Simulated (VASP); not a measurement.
**TlI (space group Pm-3m): computed properties**

Computed with PBEsol GGA, VASP's PBE PAW potentials (set 64) (plane waves; VASP 6.6.1).

```yaml
space_group: Pm-3m (221)
cell: a = b = c = 4.1338 Å, α = β = γ = 90.00°
volume_per_atom: 35.32 Å³/atom
band gap (over mesh and band path): 1.34 eV
smallest direct gap (over mesh and band path): 1.76 eV
band_edge_character_without_spin_orbit_coupling: indirect, Γ-R at 0.36 to R
band_gap_with_spin_orbit_coupling: 0.56 eV
density: 7.79 g/cm³
```

```
CELL_PARAMETERS angstrom
      4.13380     0.00000     0.00000
      0.00000     4.13380     0.00000
      0.00000     0.00000     4.13380
ATOMIC_POSITIONS crystal
  Tl 0.00000 0.00000 0.00000
  I  0.50000 0.50000 0.50000
```

Unless said otherwise, spin-orbit coupling is left out, though it shifts the bands of the heavy elements here.

The structure comes from a computed database's TlI entry (Pm-3m); how it stands against other phases isn't given here. It was relaxed first, which changed the volume by -7 %. Symmetry was kept, so distortions that lower it aren't found.
